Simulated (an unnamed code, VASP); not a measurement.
# SnS2 in two plane-wave programs, part 3 of 3

One calculation is typed for both programs; each brings its own data sets. How far apart do they land? The cell is taken from a series of runs on this material, whose earlier steps may have relaxed, scaled, displaced or heated it; both programs get it as it stands.

VASP 6.6.1 and the unnamed code.

So far: The starting structure; VASP: zone-centre phonons, PBE, pair 1; the unnamed code: zone-centre phonons, PBE, pair 1; Comparison; the unnamed code: zone-centre phonons, PBE, pair 2; VASP: zone-centre phonons, PBE, pair 2.

## Step 8: VASP: zone-centre phonons, PBE, pair 3

Level of this step: PBE; plane waves and PAW (Sn_d, S) (VASP).

Second derivatives magnify differences that forces hide, and they need a tight electronic threshold.

The input, INCAR:

```
SYSTEM = SnS2
PREC = Accurate
ENCUT = 500
EDIFF = 1E-08
NELM = 120
ISMEAR = 0
SIGMA = 0.01
LREAL = .FALSE.
ALGO = Normal
GGA = PE
NBANDS = 19
LORBIT = 11
LWAVE = .FALSE.
LCHARG = .FALSE.
ISIF = 2
IBRION = 8
LASPH = .TRUE.
GGA_COMPAT = .FALSE.
EFERMI = MIDGAP
NELMDL = -8
KPAR = 2
```

The input, POSCAR:

```
SnS2
1.0
    3.7592708828      0.0000000000      0.0000000000
   -1.8796354414      3.1304077733      0.0000000000
    0.0000000000      0.0000000000     30.0000000000
Sn S
1 2
Direct
    0.3328962024      0.6657924048      0.3333333333
    0.6668852321      0.3337704643      0.3870178176
    0.6668852321      0.3337704643      0.2796488489
```

The input, KPOINTS:

```
Automatic mesh
0
Gamma
9 9 1
0 0 0
```

PAW data sets: Sn_d and S (PBE family, release 64).

Launch:

```sh
> mpirun -np 2 vasp_std
```

Numbers of over 12 decimals in the logs are rounded to 6 here.

Output:

```text
[... set-up lines as in an earlier step ...]
 entering main loop
       N       E                     dE             d eps       ncg     rms          rms(c)
DAV:   1     0.178210339380E+03    0.17821E+03   -0.10395E+04  1150   0.998E+02
DAV:   2     0.996717092698E+01   -0.16824E+03   -0.16385E+03  1316   0.219E+02
DAV:   3    -0.121633846417E+02   -0.22131E+02   -0.21953E+02  1120   0.904E+01
DAV:   4    -0.129492281842E+02   -0.78584E+00   -0.78452E+00  1408   0.208E+01
[...]
DAV:  26    -0.123089236394E+02   -0.28085E-07   -0.12096E-10  1000   0.781E-05    0.725E-05
DAV:  27    -0.123089236577E+02   -0.18308E-07    0.15559E-10   892   0.528E-05    0.126E-05
DAV:  28    -0.123089236644E+02   -0.67248E-08    0.26618E-10   831   0.329E-05
   1 F= -.12308924E+02 E0= -.12308924E+02  d E =0.000000E+00
 Linear response reoptimize wavefunctions to high precision
DAV:   1    -0.123089236695E+02   -0.50645E-08    0.27082E-10   986   0.236E-05
DAV:   2    -0.123089236696E+02   -0.96406E-10    0.26981E-10   698   0.964E-06
 Linear response DOF=           6
 Linear response progress:
[...]
RMM:  12    -0.101025666463E+00   -0.16798E-07    0.49959E-07  2076   0.239E-05    0.617E-06
RMM:  13    -0.101025704629E+00   -0.38166E-07    0.12389E-08  2017   0.142E-05    0.218E-06
RMM:  14    -0.101025698929E+00    0.57001E-08    0.19448E-08  1935   0.110E-05    0.351E-06
 first order change of Fermi-energy   0.62825E-02
 force on displaced ion       2 direction 2 :   0.000  -0.318  -0.276
 Linear response progress:
  Degree of freedom:   6/  6
       N       E                     dE             d eps       ncg     rms          rms(c)
RMM:   1    -0.142577113140E+00   -0.14258E+00    0.45726E-03  2144   0.186E+00
RMM:   2    -0.139762497111E+00    0.28146E-02   -0.48101E-03  1814   0.379E-01    0.173E-01
RMM:   3    -0.139537732455E+00    0.22476E-03   -0.49594E-04  1882   0.123E-01    0.792E-02
RMM:   4    -0.139497759168E+00    0.39973E-04   -0.14204E-04  1905   0.624E-02    0.434E-02
[...]
RMM:  17    -0.139528052709E+00   -0.10116E-07   -0.16459E-08  1896   0.254E-05    0.300E-06
RMM:  18    -0.139528066689E+00   -0.13980E-07    0.60267E-08  1895   0.255E-05    0.201E-06
RMM:  19    -0.139528065567E+00    0.11222E-08   -0.56495E-09  1953   0.118E-05    0.111E-06
 first order change of Fermi-energy   0.37841E+00
 force on displaced ion       2 direction 3 :  -0.000  -0.288 -10.907
 Linear response finished
```

Parts of OUTCAR (step 8):

```text
  Total       -2.3359467     -0.6265998     -0.0535708      0.0000000      0.0000000      0.0000000
  in kB      -10.6010217     -2.8436430     -0.2431154      0.0000000      0.0000000      0.0000000
  external PRESSURE =      -4.5625934 kB  Pullay stress =       0.0000000 kB

 POSITION                                       TOTAL-FORCE (eV/Angst)
 -----------------------------------------------------------------------------------
      0.00000      2.08420     10.00000        -0.000000      0.001922      0.000000
      1.87964      1.04484     11.61053         0.000000     -0.000961     -0.008587
      1.87964      1.04484      8.38947         0.000000     -0.000961      0.008587
 -----------------------------------------------------------------------------------
    total drift:                                0.000000     -0.000561      0.000012

[... 1 part as in an earlier step ...]

[... 1 further part left out ...]
```

## Step 9: unnamed code: zone-centre phonons, PBE, pair 3

The same cell, functional and mesh now go to the unnamed code, which takes its cutoff from its data sets.

The cell is taken from a series of runs on this material, whose earlier steps may have relaxed, scaled, displaced or heated it; both programs get it as it stands.

The input, input.yaml:

```yaml
crystal:
  lattice:
    - [3.7592708828, 0.0, 0.0]
    - [-1.8796354414, 3.1304077733, 0.0]
    - [0.0, 0.0, 30.0]
  atoms:
    - { symbol: Sn, position: [0.3328962024, 0.6657924048, 0.3333333333] }
    - { symbol: S, position: [0.6668852322, 0.3337704643, 0.3870178177] }
    - { symbol: S, position: [0.6668852322, 0.3337704643, 0.279648849] }
  periodic: [true, true, false]
kpoints:
  mp_grid: { grid: [9, 9, 1] }
hamiltonian:
  xc: pbe
  pseudopotentials: { kind: paw, paw: { folder: soft_1 } }
scf:
  occupations: { method: fixed }
output:
  eigenvalues: true
phonons:
  method: dfpt
```

Launch:

```sh
> dft run input.yaml --threads 4 --pin off --max-ram 16384MiB --backend cpu --events-out ev --progress --plain --runs-dir out
```

Output:

```text
[...]
Crystal: 3 atoms, lattice volume = 353.042 Å³
Basis set: ecut = 420 eV, 6865 PW (Γ), exchange–correlation on 54×54×432 points (8 copies of the dense FFT grid, shifted against one another)
Bands: 17, of which v1, the nominal top of the filled ones, is band 13 counted from 1 (12 counted from 0)
Symmetry: 4 space group operations
k-points: 25 of 81 (irreducible under 2 space group operations, time reversal used)
[...]
k-point 2: bands = [... 9 lower, -8.4247, -8.1771, -7.2000, -6.9347, -4.9486, -2.7261, -1.2019, -1.1103]
  k-point 24: bands = [... 9 lower, -9.6423, -9.5462, -7.7654, -6.7971, -4.7518, -2.8268, -0.8783, -0.2459]
[...]
ASR residual: 3.645e-5 → 0.000e0 eV/Å²; symmetrization residual: 7.348e-6 eV/Å²
  ASR residual per site (eV/Å²): 1.22e-5 3.64e-5 3.64e-5
  Γ frequencies (cm⁻¹): -142.17 -123.04 0.00 0.00 0.00 165.74 180.00 319.17 345.27
[...]
[key lines of the parts left out:]
SCF converged after 11 iterations
Free energy (F): -7828.654550 eV
Fermi energy:    -6.486213 eV
```

Wall time 36 s (4 threads of Arm Neoverse V1, shared host); peak memory 1 GiB.

## Step 10: Differences

The two programs side by side:

| quantity | unnamed code | VASP | difference |
| --- | --- | --- | --- |
| optical mode 1 (imaginary, printed as negative) (cm⁻¹) | -142.2 | -144.1 | +2.0 |
| optical mode 2 (imaginary, printed as negative) (cm⁻¹) | -123.0 | -124.7 | +1.7 |
| optical mode 3 (cm⁻¹) | 165.7 | 164.9 | +0.53 % |
| optical mode 4 (cm⁻¹) | 180.0 | 179.1 | +0.50 % |
| optical mode 5 (cm⁻¹) | 319.2 | 319.1 | +0.03 % |
| optical mode 6 (cm⁻¹) | 345.3 | 344.9 | +0.10 % |

Modes are paired by rising frequency, not by their patterns, so a pair may set unlike modes beside each other; they are those without the splitting of longitudinal modes. Where the cell holds vacuum, a pressure given here is an average over it and none of the material.

## Step 11: Outcome

- r.m.s. difference of the optical zone-centre modes, each program's sorted by frequency (zone-centre phonons, PBE, pair 1): 1.4 cm⁻¹
- difference in optical mode 3 (zone-centre phonons, PBE, pair 1): +0.7 %
- r.m.s. difference of the optical zone-centre modes, each program's sorted by frequency (zone-centre phonons, PBE, pair 2): 1.3 cm⁻¹
- difference in optical mode 3 to 4 (zone-centre phonons, PBE, pair 2): +0.6 %
- r.m.s. difference of the optical zone-centre modes, each program's sorted by frequency (zone-centre phonons, PBE, pair 3): 1.2 cm⁻¹
- difference in optical mode 3 (zone-centre phonons, PBE, pair 3): +0.5 %

The r.m.s. difference of the optical zone-centre modes, each program's sorted by frequency is 1.4 cm⁻¹ (zone-centre phonons, PBE, pair 1). Among the rows given in per cent, the largest difference of the zone-centre phonons, PBE, pair 1 pair is in optical mode 3, +0.7 %. Among the rows given in per cent, the largest difference of the zone-centre phonons, PBE, pair 2 pair is in optical mode 3 to 4, +0.6 %. Among the rows given in per cent, the largest difference of the zone-centre phonons, PBE, pair 3 pair is in optical mode 3, +0.5 %. How closely two codes agree says nothing of how well the functional describes the real material.

[Lines on the potential files, build, host, timing and source positions are cut from VASP's logs without a mark.]

[Logs are printed without paths, hosts, clocks, repeated set-up lines and the standing remarks that a program may print on its own settings, such as how far it seeks lower states.]

[Hosts, paths, dates, database ids (printed as entryN), source tags and the programs' standing remarks are cut or masked in the printed files.]

[VASP runs that did not converge can be left out without a line of their own.]
